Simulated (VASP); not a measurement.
Energy against volume of EuS (rock salt). Level of theory: SCAN meta-GGA, VASP's PBE PAW potentials (set 64) (plane waves; VASP 6.6.1). Settings: 520 eV cut-off, 8×8×8 Γ-centred mesh, Gaussian smearing of 0.050 eV, potentials Eu_2 S.

The 4f electrons are frozen in the core of the lanthanide potential, so 4f levels, which can set the real gap, and their magnetism are missing.

| V (Å³/atom) | E (eV/atom) |
|---|---|
| 23.192 | -28.51087 |
| 23.932 | -28.52837 |
| 24.672 | -28.53473 |
| 25.412 | -28.53064 |

Q: Fit these four points and predict the energy of the run at 26.152 Å³/atom.

A: A cubic in V^(−2/3), the third-order Birch-Murnaghan form, passes through the four points with V0 = 24.74 Å³/atom and B0 = 75 GPa, and gives -28.5168 eV/atom there. The run gave -28.5179 eV/atom, -1.1 meV/atom from the fit; all five points give B0 = 72 GPa.

The compound is EuS in the rock salt structure. It was relaxed first, which changed the volume by -7 %.
